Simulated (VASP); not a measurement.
Given:

```
Ru
1.0
    2.68608     0.00000     0.00000
   -1.34304     2.32621     0.00000
    0.00000     0.00000     8.64248
Ru
4
Direct
  0.98266   0.97961   0.00325
  0.98933   0.00860   0.49273
  0.36360   0.70050   0.24872
  0.66442   0.31129   0.75530
```

All values below come from PBE GGA, VASP's PBE PAW potentials (set 64) (plane waves; VASP). Settings: 300 eV cut-off, 7×7×2 Γ-centred mesh, Fermi-Dirac smearing of 0.050 eV, potentials Ru_pv.

At this cut-off the stress carries a Pulay error, which pulls relaxed volumes low.

**Question.** Which forces act on the atoms, in eV/Å?

**Answer.** 
```
atom      Fx      Fy      Fz
----  ------  ------  ------
Ru1    0.271   0.298  -0.532
Ru2    0.365   0.106   0.895
Ru3   -0.430  -0.688   0.326
Ru4   -0.206   0.284  -0.690
```

**Question.** Give the stress tensor in GPa (positive for a compressed cell).

**Answer.** 
```
 9.55   0.36   0.38
 0.36   6.76  -0.22
 0.38  -0.22   7.90
```
The pressure is its mean diagonal, 8.07 GPa.

The structure was generated: Ru was put into an ordered model structure, which need not be its known phase. The cell was not relaxed at this level, atoms are displaced from their ideal sites. The k-mesh is coarse (spacing up to 0.39 per Å, 2π included), so the numbers may not be converged in it.
